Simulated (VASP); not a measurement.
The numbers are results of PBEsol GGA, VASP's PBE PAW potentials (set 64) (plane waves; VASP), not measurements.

A VASP calculation is set up with these files.

INCAR:
```
ALGO=Normal
EDIFF=1E-7
ENCUT=480
GGA=PS
ISIF=2
ISMEAR=1
LASPH=T
LCHARG=F
LMAXMIX=4
LREAL=F
LWAVE=F
NELM=100
PREC=Accurate
SIGMA=0.1
SYSTEM=GaSb
```

POSCAR:
```
GaSb
1
    0.0000000000     3.0544226441     3.0544226441
    3.0544226441     0.0000000000     3.0544226441
    3.0544226441     3.0544226441     0.0000000000
Ga Sb
1 1
Direct
 -0.0245545587   0.0245545587  -0.0245545587
  0.2500000000   0.2500000000   0.2500000000
```

**KPOINTS**
```
Automatic mesh
0
Gamma
10 10 10
0 0 0
```

POTCAR, in this order: Ga_d Sb (PBE.64 set). Program: vasp_std.

Unless said otherwise, spin-orbit coupling is left out, though it shifts the bands of the heavy elements here.

Task: Predict the energy per atom (σ→0), largest force, band gap (on the k-mesh).

Result: 
| Property | Result |
|---|---|
| energy per atom (σ→0) | -4.032 eV/atom |
| band gap (on the k-mesh) | none (metal, semimetal or under 0.01 eV) |
| largest force | 1.167 eV/Å |

OSZICAR:
```
...
DAV:   8    -0.806400710024E+01    0.60418E-04   -0.54159E-03  5787   0.107E+00    0.101E-01
DAV:   9    -0.806426349542E+01   -0.25640E-03   -0.48013E-04  4829   0.204E-01    0.326E-02
DAV:  10    -0.806426738597E+01   -0.38905E-05   -0.26586E-05  5576   0.461E-02    0.834E-03
DAV:  11    -0.806427787108E+01   -0.10485E-04   -0.12536E-05  4756   0.295E-02    0.408E-03
DAV:  12    -0.806427818852E+01   -0.31743E-06   -0.69292E-07  5286   0.900E-03    0.769E-04
DAV:  13    -0.806427808470E+01    0.10382E-06   -0.52978E-08  3643   0.176E-03    0.318E-04
DAV:  14    -0.806427811167E+01   -0.26972E-07   -0.63645E-09  2343   0.961E-04
   1 F= -.80642781E+01 E0= -.80641988E+01  d E =-.237842E-03
```

The compound is GaSb in the zinc blende structure. This cell was strained or had an atom moved on purpose.
